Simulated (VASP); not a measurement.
# A VASP study of YNiI (PBEsol): structure first, properties next, part 3 of 5

What structure does YNiI take at this level, and what are its properties? The cell is invented: other elements were put on sites of a known structure type. It may not be a known or stable phase.

VASP 6.6.1; PBEsol, spin-polarised from a ferromagnetic start (one magnetic atom a cell); plane waves and PAW (Y_sv, Ni, I); invented cell.

So far. Step 3 (Second relaxation): It ends with forces that vanish by symmetry and a pressure of 0.04 GPa. Step 4 (Single point with fields (PBEsol)): In this run the pressure is 0.02 GPa, small enough to go on.

**5. Bands along the symmetry lines (PBEsol)**

Levels along the symmetry lines show where the bands peak and cross; KPOINTS_OPT computes them in the converged potential.

The input, INCAR:

```
SYSTEM = YNiI
PREC = Accurate
ENCUT = 400
EDIFF = 1E-06
NELM = 100
ISMEAR = 0
SIGMA = 0.05
LREAL = .FALSE.
ALGO = Normal
GGA = PS
ISPIN = 2
MAGMOM = 0 1 0
LMAXMIX = 4
LORBIT = 11
LWAVE = .FALSE.
LCHARG = .FALSE.
```

The input, POSCAR:

```
YNiI
1.0
    4.2726828823      0.0000000000      0.0000000000
   -2.1363414412      3.7002519203      0.0000000000
    0.0000000000      0.0000000000      3.8455087570
Y Ni I
1 1 1
Direct
    0.0000000000      0.0000000000      0.0000000000
    0.3333333300      0.6666666700      0.5000000000
    0.6666666700      0.3333333300      0.5000000000
```

The input, KPOINTS:

```
Automatic mesh
0
Gamma
6 6 6
0 0 0
```

The input, KPOINTS_OPT:

```
Line mode
16
Line-mode
Reciprocal
  0.00000000   0.00000000   0.00000000 GAMMA
  0.50000000   0.00000000   0.00000000 M

  0.50000000   0.00000000   0.00000000 M
  0.33333333   0.33333333   0.00000000 K

  0.33333333   0.33333333   0.00000000 K
  0.00000000   0.00000000   0.00000000 GAMMA

  0.00000000   0.00000000   0.00000000 GAMMA
  0.00000000   0.00000000   0.50000000 A

  0.00000000   0.00000000   0.50000000 A
  0.50000000   0.00000000   0.50000000 L

  0.50000000   0.00000000   0.50000000 L
  0.33333333   0.33333333   0.50000000 H

  0.33333333   0.33333333   0.50000000 H
  0.00000000   0.00000000   0.50000000 A

  0.50000000   0.00000000   0.50000000 L
  0.50000000   0.00000000   0.00000000 M

  0.33333333   0.33333333   0.00000000 K
  0.33333333   0.33333333   0.50000000 H
```

PAW data sets: Y_sv, Ni and I (PBE family, release 64).

Started as:

```console
mpirun -np 1 vasp_std
```

The log of the run:

```text
[... set-up lines as in an earlier step ...]
 entering main loop
       N       E                     dE             d eps       ncg     rms          rms(c)
[... 15 cycles as in an earlier step ...]
   1 F= -.15811829E+02 E0= -.15811502E+02  d E =-.655071E-03  mag=     0.0000
 Start KPOINTS_OPT (optional k-point list driver)
k-point batch [1-28\144]
       N       E                     dE             ncg
DAV:   1     0.235612352269E+04   -0.10848E+05     2128
DAV:   2    -0.195469278360E+04   -0.43108E+04     2201
DAV:   3    -0.222894501723E+04   -0.27425E+03     2725
DAV:   4    -0.224218066528E+04   -0.13236E+02     3198
DAV:   5    -0.224245702513E+04   -0.27636E+00     2862
DAV:   6    -0.224246459524E+04   -0.75701E-02     3259
DAV:   7    -0.224246470131E+04   -0.10607E-03     2765
DAV:   8    -0.224246470301E+04   -0.16970E-05     2376
DAV:   9    -0.224246470321E+04   -0.19809E-06     1786
[...]
k-point batch [141-144\144]
       N       E                     dE             ncg
DAV:   1     0.185672521420E+05   -0.33526E+04      304
DAV:   2     0.179582216349E+05   -0.60903E+03      322
DAV:   3     0.179237092881E+05   -0.34512E+02      427
DAV:   4     0.179226779323E+05   -0.10314E+01      445
DAV:   5     0.179226647975E+05   -0.13135E-01      442
DAV:   6     0.179226643204E+05   -0.47712E-03      444
DAV:   7     0.179226643183E+05   -0.21475E-05      442
DAV:   8     0.179226643182E+05   -0.38690E-07      313
```

It took 2.9 min on 1 MPI rank of AMD EPYC 7R43, shared host; peak memory 0.2 GiB.

Parts of OUTCAR (step 5):

```text
   NELECT =      28.0000    total number of electrons

 E-fermi :   8.7364

[... 27 parts as in an earlier step ...]

[... 2 further parts left out ...]
```

Spin-orbit coupling is off here; with elements this heavy it splits and shifts levels by tenths of an eV or more.

Both spin channels agree. Electronic bands along the path, in eV, zero at the Fermi level; # counts the bands kept:

| point | #6 | #7 | #8 | #9 | #10 | #11 | #12 |
| --- | --- | --- | --- | --- | --- | --- | --- |
| Γ | -2.31 | -2.02 | -1.70 | -1.70 | -0.05 | 1.87 | 1.87 |
| 0.47 of the way | -2.39 | -2.12 | -2.01 | -1.05 | 0.62 | 1.17 | 1.69 |
| M | -2.49 | -2.45 | -1.67 | -1.01 | 1.73 | 1.89 | 1.92 |
| 0.53 of the way | -2.43 | -2.36 | -1.59 | -0.44 | 0.65 | 0.99 | 1.57 |
| K | -2.46 | -2.28 | -1.45 | 0.16 | 0.20 | 0.83 | 0.87 |
| 0.47 of the way | -2.36 | -2.23 | -2.01 | -0.48 | 0.35 | 1.45 | 1.46 |
| Γ | -2.31 | -2.02 | -1.70 | -1.70 | -0.05 | 1.87 | 1.87 |
| 0.47 of the way | -2.27 | -1.53 | -1.53 | -1.23 | 0.34 | 0.34 | 0.78 |
| A | -1.78 | -1.11 | -1.11 | -0.03 | -0.03 | 0.41 | 0.87 |
| 0.47 of the way | -2.52 | -2.18 | -1.69 | -0.85 | 0.31 | 1.31 | 1.83 |
| L | -2.48 | -2.31 | -1.70 | -1.52 | 0.70 | 2.33 | 2.86 |
| 0.47 of the way | -2.65 | -2.07 | -1.71 | -1.46 | 1.03 | 2.39 | 2.61 |
| H | -2.59 | -1.95 | -1.72 | -1.31 | 1.67 | 1.87 | 3.03 |
| 0.47 of the way | -2.36 | -2.35 | -1.70 | -1.22 | 0.53 | 1.65 | 2.57 |
| A | -1.78 | -1.11 | -1.11 | -0.03 | -0.03 | 0.41 | 0.87 |
| jump to L | -2.48 | -2.31 | -1.70 | -1.52 | 0.70 | 2.33 | 2.86 |
| 0.47 of the way | -2.44 | -2.42 | -1.90 | -0.71 | 0.29 | 1.99 | 2.40 |
| M | -2.49 | -2.45 | -1.67 | -1.01 | 1.73 | 1.89 | 1.92 |
| jump to K | -2.46 | -2.28 | -1.45 | 0.16 | 0.20 | 0.83 | 0.87 |
| 0.47 of the way | -2.48 | -2.43 | -1.81 | -0.59 | 1.41 | 1.48 | 2.41 |
| H | -2.59 | -1.95 | -1.72 | -1.31 | 1.67 | 1.87 | 3.03 |

Of the projections kept (Y, Ni, I), the largest for each band there; the rest of the weight can lie on other orbitals:

```
point       #6       #7       #8       #9      #10      #11     #12
    Γ  Ni 0.97   Y 0.44  Ni 0.81  Ni 0.81  Ni 0.64   Y 0.42  Y 0.42
    M  Ni 0.92  Ni 0.93  Ni 0.89  Ni 0.67   Y 0.66   Y 0.61  Y 0.77
    K  Ni 0.97  Ni 0.97  Ni 0.87   Y 0.77   Y 0.44   Y 0.78  Y 0.75
    Γ  Ni 0.97   Y 0.44  Ni 0.81  Ni 0.81  Ni 0.64   Y 0.42  Y 0.42
    A  Ni 0.98  Ni 0.75  Ni 0.75   Y 0.50   Y 0.50  Ni 0.48  Y 0.65
    L  Ni 0.95  Ni 0.75  Ni 0.98  Ni 0.64  Ni 0.43   Y 0.93  Y 0.86
```

There is no gap at this level.

**6. Density of states (PBEsol)**

Here the states are counted by energy and projected on the atoms. The mesh is finer than in the run before.

Changes to INCAR since step 5:

```diff
@@ -5,3 +5,3 @@
 NELM = 100
-ISMEAR = 0
+ISMEAR = -5
 SIGMA = 0.05
@@ -16 +16,2 @@
 LCHARG = .FALSE.
+NEDOS = 2001
```

POSCAR is that of step 5.

The input, KPOINTS:

```
Automatic mesh
0
Gamma
9 9 9
0 0 0
```

Started as:

```console
mpirun -np 1 vasp_std
```

The log of the run:

```text
[... set-up lines as in an earlier step ...]
 entering main loop
       N       E                     dE             d eps       ncg     rms          rms(c)
DAV:   1     0.147068798427E+03    0.14707E+03   -0.11257E+04  4560   0.124E+03
DAV:   2    -0.677802588253E+01   -0.15385E+03   -0.15015E+03  4666   0.300E+02
DAV:   3    -0.161050850006E+02   -0.93271E+01   -0.91436E+01  6032   0.722E+01
DAV:   4    -0.165136559905E+02   -0.40857E+00   -0.40653E+00  6880   0.127E+01
DAV:   5    -0.165218952177E+02   -0.82392E-02   -0.82275E-02  5939   0.179E+00    0.291E+01
DAV:   6    -0.171273290369E+02   -0.60543E+00   -0.17202E+01  5506   0.475E+01    0.169E+01
DAV:   7    -0.166187572225E+02    0.50857E+00   -0.20066E+01  5955   0.587E+01    0.173E+01
DAV:   8    -0.158805925731E+02    0.73816E+00   -0.10495E+01  5980   0.320E+01    0.396E+00
DAV:   9    -0.158202879551E+02    0.60305E-01   -0.42345E-01  6584   0.721E+00    0.164E+00
DAV:  10    -0.158164415831E+02    0.38464E-02   -0.46687E-02  7149   0.172E+00    0.115E+00
DAV:  11    -0.158158197994E+02    0.62178E-03   -0.52348E-03  5901   0.523E-01    0.172E-01
DAV:  12    -0.158157503152E+02    0.69484E-04   -0.64923E-04  6532   0.268E-01    0.854E-02
DAV:  13    -0.158157224481E+02    0.27867E-04   -0.81755E-05  6617   0.547E-02    0.410E-02
DAV:  14    -0.158157200450E+02    0.24031E-05   -0.14404E-05  7438   0.333E-02    0.165E-02
DAV:  15    -0.158157185498E+02    0.14952E-05   -0.12778E-06  2995   0.104E-02    0.699E-03
DAV:  16    -0.158157178918E+02    0.65802E-06   -0.80151E-07  3166   0.580E-03
   1 F= -.15815718E+02 E0= -.15815718E+02  d E =0.000000E+00  mag=     0.0000
 -----------------------------------------------------------------------------
|                                                                             |
|           W    W    AA    RRRRR   N    N  II  N    N   GGGG   !!!           |
|           W    W   A  A   R    R  NN   N  II  NN   N  G    G  !!!           |
|           W    W  A    A  R    R  N N  N  II  N N  N  G       !!!           |
|           W WW W  AAAAAA  RRRRR   N  N N  II  N  N N  G  GGG   !            |
|           WW  WW  A    A  R   R   N   NN  II  N   NN  G    G                |
|           W    W  A    A  R    R  N    N  II  N    N   GGGG   !!!           |
|                                                                             |
|     Tetrahedron method does not include variations of the Fermi             |
|     occupations, so forces and stress will be inaccurate. We suggest        |
|     using a different smearing scheme ISMEAR = 1 or 2 for metals in         |
|     relaxations.                                                            |
|                                                                             |
 -----------------------------------------------------------------------------
```

Run time: 1.7 min. Hardware: 1 MPI rank; peak memory 0.22 GiB.

OUTCAR, selected parts (step 6):

```text
   k-points           NKPTS =     60   k-points in BZ     NKDIM =     60   number of bands    NBANDS=     19

   NELECT =      28.0000    total number of electrons

 E-fermi :   8.7655

 spin component 1
 k-point     1 :       0.0000    0.0000    0.0000
  band No.  band energies     occupation
    ...
     10       6.4474      1.00000
     11       6.4474      1.00000
     12       6.7140      1.00000
     13       7.0455      1.00000
     14       7.0455      1.00000
     15       8.7037      0.32858
     16      10.6133      0.00000
     17      10.6133      0.00000
     18      10.6530      0.00000
     19      10.6530      0.00000

 k-point     2 :       0.1111    0.0000    0.0000
  band No.  band energies     occupation
    ...
     10       6.4247      1.00000
     11       6.4799      1.00000
     12       6.6789      1.00000
     13       6.9711      1.00000
     14       7.2856      1.00000
     15       8.8013      0.01826
     16      10.1512      0.00000
     17      10.4899      0.00000
     18      10.6586      0.00000
     19      10.8406      0.00000

  Total        0.0283982      0.0283982      0.0166886     -0.0000000      0.0000000      0.0000000
  in kB        0.7483678      0.7483678      0.4397894     -0.0000000      0.0000000      0.0000000
  external PRESSURE =       0.6455084 kB  Pullay stress =       0.0000000 kB

 POSITION                                       TOTAL-FORCE (eV/Angst)
 -----------------------------------------------------------------------------------
      0.00000      0.00000      0.00000         0.000000     -0.000000      0.000000
     -0.00000      2.46683      1.92275         0.000000     -0.000000      0.000000
      2.13634      1.23342      1.92275        -0.000000      0.000000      0.000000
 -----------------------------------------------------------------------------------
    total drift:                               -0.000000      0.000000      0.000000

  FREE ENERGIE OF THE ION-ELECTRON SYSTEM (eV)
  ---------------------------------------------------
  free  energy   TOTEN  =       -15.8157178918 eV

  energy  without entropy=      -15.8157178918  energy(sigma->0) =      -15.81571789

 magnetization (x)
# of ion       s       p       d       f       tot
--------------------------------------------------
    1        0.000   0.000   0.000   0.000   0.000
    2       -0.000  -0.000  -0.000   0.000  -0.000
    3        0.000   0.000   0.000   0.000   0.000
--------------------------------------------------
tot         -0.000   0.000  -0.000   0.000  -0.000

[... 6 parts as in an earlier step ...]

[... 15 further parts left out ...]
```

With tetrahedra the forces and stress of a metal are not exact derivatives of the energy.

Numbers from this step:

```yaml
scf_cycles: 16
irreducible_k_points: 60
free_energy_toten: -15.82 eV
fermi_energy: 8.765 eV
pressure: 0.06455 GPa
dos_at_the_fermi_level: 0.06846 states/eV/cell
```

The density of states has structure finer than the step of the table below, so its rows give means over 0.5 eV, whole bins alone (the curve runs from -12.0 to 1.55 eV). Peaks (eV: height): total -6.62: 14.6, -2.59: 19.3, -2.51: 14.2, -2.38: 13.4; Ni d -2.59: 15.1, -2.51: 11.2, -2.38: 10.7, -1.93: 6.45; Y d -2.59: 0.753, -0.69: 0.666, 0.60: 1.09, 1.21: 1.48; I p -8.02: 1.42, -6.62: 6.59.

States under -12.0 eV and over 1.6 eV are left out; both spin channels agree and are summed. Table of density of states by energy, zero at the Fermi level; means over each step; values in states/eV/cell:

| energy (eV) | total | Ni d | Y d | I p |
| --- | --- | --- | --- | --- |
| -9.0 | 0 | 0 | 0 | 0 |
| -8.5 | 0.499 | 0.0138 | 0.00951 | 0.172 |
| -8.0 | 2.20 | 0.0862 | 0.0718 | 0.796 |
| -7.5 | 1.39 | 0.0794 | 0.0400 | 0.530 |
| -7.0 | 2.37 | 0.153 | 0.0808 | 0.986 |
| -6.5 | 3.92 | 0.360 | 0.161 | 1.75 |
| -6.0 | 0.651 | 0.0416 | 0.0357 | 0.285 |
| -5.5 | 0.932 | 0.0752 | 0.0629 | 0.426 |
| -5.0 | 0.241 | 0.0126 | 0.0104 | 0.118 |
| -4.5 | 0.00142 | 0 | 5.0e-6 | 7.5e-4 |
| -4.0 | 0 | 0 | 0 | 0 |
| -3.5 | 0.697 | 0.409 | 0.0541 | 0.00535 |
| -3.0 | 2.95 | 1.93 | 0.179 | 0.0123 |
| -2.5 | 10.7 | 8.34 | 0.412 | 0.0768 |
| -2.0 | 5.11 | 4.00 | 0.199 | 0.143 |
| -1.5 | 1.13 | 0.682 | 0.0945 | 0.0455 |
| -1.0 | 1.56 | 0.475 | 0.316 | 0.0355 |
| -0.5 | 1.85 | 0.524 | 0.440 | 0.0602 |
| 0.0 | 0.396 | 0.111 | 0.111 | 0.0154 |
| 0.5 | 2.80 | 0.497 | 0.843 | 0.106 |
| 1.0 | 2.71 | 0.322 | 1.07 | 0.107 |

The finer mesh and the other smearing move the Fermi level by +0.03 eV from the 6×6×6 run, a small shift, which tests the Fermi level alone. Of the states within 0.3 eV of the Fermi level, the largest shares in the PAW spheres are Y d 28 % and Ni d 27 %. The rest lies in smaller channels or between the spheres.

**7. Volume scan with PBEsol, volume scale 0.94**

An equation of state needs energies on both sides of the minimum, all on one mesh and cutoff.

Changes to INCAR since step 6:

```diff
@@ -5,3 +5,3 @@
 NELM = 100
-ISMEAR = -5
+ISMEAR = 0
 SIGMA = 0.05
@@ -16,2 +16,2 @@
 LCHARG = .FALSE.
-NEDOS = 2001
+ISIF = 2
```

The input, POSCAR:

```
YNiI
1.0
    4.1854607984      0.0000000000      0.0000000000
   -2.0927303993      3.6247153799      0.0000000000
    0.0000000000      0.0000000000      3.7670069593
Y Ni I
1 1 1
Direct
    0.0000000000      0.0000000000      0.0000000000
    0.3333333300      0.6666666700      0.5000000000
    0.6666666700      0.3333333300      0.5000000000
```

The input, KPOINTS:

```
Automatic mesh
0
Gamma
6 6 6
0 0 0
```

Started as:

```console
mpirun -np 1 vasp_std
```

The log of the run:

```text
[... set-up lines as in an earlier step ...]
 entering main loop
       N       E                     dE             d eps       ncg     rms          rms(c)
DAV:   1     0.148054934735E+03    0.14805E+03   -0.11312E+04  2128   0.126E+03
DAV:   2    -0.688896499426E+01   -0.15494E+03   -0.15091E+03  2170   0.301E+02
DAV:   3    -0.161108839510E+02   -0.92219E+01   -0.90358E+01  2803   0.728E+01
DAV:   4    -0.164563216180E+02   -0.34544E+00   -0.34393E+00  3082   0.122E+01
DAV:   5    -0.164641475056E+02   -0.78259E-02   -0.78168E-02  2820   0.183E+00    0.322E+01
DAV:   6    -0.172304612047E+02   -0.76631E+00   -0.19922E+01  2562   0.523E+01    0.183E+01
DAV:   7    -0.165613312482E+02    0.66913E+00   -0.21728E+01  2656   0.654E+01    0.180E+01
DAV:   8    -0.157924338278E+02    0.76890E+00   -0.10002E+01  2788   0.328E+01    0.387E+00
DAV:   9    -0.157453790544E+02    0.47055E-01   -0.35599E-01  3104   0.668E+00    0.182E+00
DAV:  10    -0.157410718956E+02    0.43072E-02   -0.34811E-02  3306   0.146E+00    0.130E+00
DAV:  11    -0.157401935158E+02    0.87838E-03   -0.56731E-03  2594   0.496E-01    0.208E-01
DAV:  12    -0.157400796429E+02    0.11387E-03   -0.95614E-04  2846   0.358E-01    0.109E-01
DAV:  13    -0.157400298756E+02    0.49767E-04   -0.19333E-04  2960   0.728E-02    0.523E-02
DAV:  14    -0.157400255535E+02    0.43221E-05   -0.33214E-05  3382   0.547E-02    0.180E-02
DAV:  15    -0.157400246629E+02    0.89060E-06   -0.28089E-06  2012   0.158E-02
   1 F= -.15740025E+02 E0= -.15739707E+02  d E =-.634767E-03  mag=     0.0000
```

Run time: 49 s. Hardware: 1 MPI rank; peak memory 0.17 GiB.

OUTCAR, selected parts (step 7):

```text
   ENCUT  =  400.0 eV  29.40 Ry    5.42 a.u.   6.83  6.83  6.14*2*pi/ulx,y,z

   NELECT =      28.0000    total number of electrons

 E-fermi :   9.4329

 spin component 1
 k-point     1 :       0.0000    0.0000    0.0000
  band No.  band energies     occupation
    ...
     10       6.9146      1.00000
     11       6.9146      1.00000
     12       7.4778      1.00000
     13       7.5939      1.00000
     14       7.5939      1.00000
     15       9.4689      0.15429
     16      11.4389      0.00000
     17      11.4389      0.00000
     18      11.4550      0.00000
     19      11.4550      0.00000

 k-point     2 :       0.1667    0.0000    0.0000
  band No.  band energies     occupation
    ...
     10       6.8632      1.00000
     11       7.0182      1.00000
     12       7.0389      1.00000
     13       7.4242      1.00000
     14       8.2010      1.00000
     15       9.8962      0.00000
     16      10.7178      0.00000
     17      11.2199      0.00000
     18      11.4552      0.00000
     19      11.8516      0.00000

  Total        2.3510140      2.3510140      2.1116502     -0.0000000     -0.0000000     -0.0000000
  in kB       65.9101340     65.9101341     59.1996250     -0.0000000     -0.0000000     -0.0000000
  external PRESSURE =      63.6732977 kB  Pullay stress =       0.0000000 kB

 POSITION                                       TOTAL-FORCE (eV/Angst)
 -----------------------------------------------------------------------------------
      0.00000      0.00000      0.00000         0.000000     -0.000000      0.000000
     -0.00000      2.41648      1.88350        -0.000000     -0.000000      0.000000
      2.09273      1.20824      1.88350        -0.000000      0.000000      0.000000
 -----------------------------------------------------------------------------------
    total drift:                               -0.000006      0.000003      0.000000

  FREE ENERGIE OF THE ION-ELECTRON SYSTEM (eV)
  ---------------------------------------------------
  free  energy   TOTEN  =       -15.7400246629 eV

  energy  without entropy=      -15.7393898956  energy(sigma->0) =      -15.73970728

 magnetization (x)
# of ion       s       p       d       f       tot
--------------------------------------------------
    1        0.000   0.000   0.000   0.000   0.000
    2       -0.000  -0.000  -0.000   0.000  -0.000
    3       -0.000  -0.000   0.000   0.000  -0.000
--------------------------------------------------
tot         -0.000  -0.000   0.000   0.000   0.000

[... 3 parts as in an earlier step ...]

[... 18 further parts left out ...]
```

The scan keeps the cell's shape and the fractional positions fixed.

This step gave:

```yaml
scf_cycles: 15
irreducible_k_points: 28
free_energy_toten: -15.74 eV
energy_at_zero_smearing: -15.74 eV
fermi_energy: 9.433 eV
pressure: 6.367 GPa
```

The pressure here is 6.37 GPa.

[end of part 3 of 5]

[Lines on the potential files, build, host, timing and source positions are cut from VASP's logs without a mark.]

[Logs are printed without paths, hosts, clocks, repeated set-up lines and the standing remarks that a program may print on its own settings, such as how far it seeks lower states.]

[Hosts, paths, dates, database ids (printed as entryN), source tags and the programs' standing remarks are cut or masked in the printed files.]

[A measured line is paired with the nearest computed mode of its activity, which favours agreement.]

[In band tables of VASP the shares of atoms and orbitals are scaled to a sum of 1 inside the atoms' spheres.]
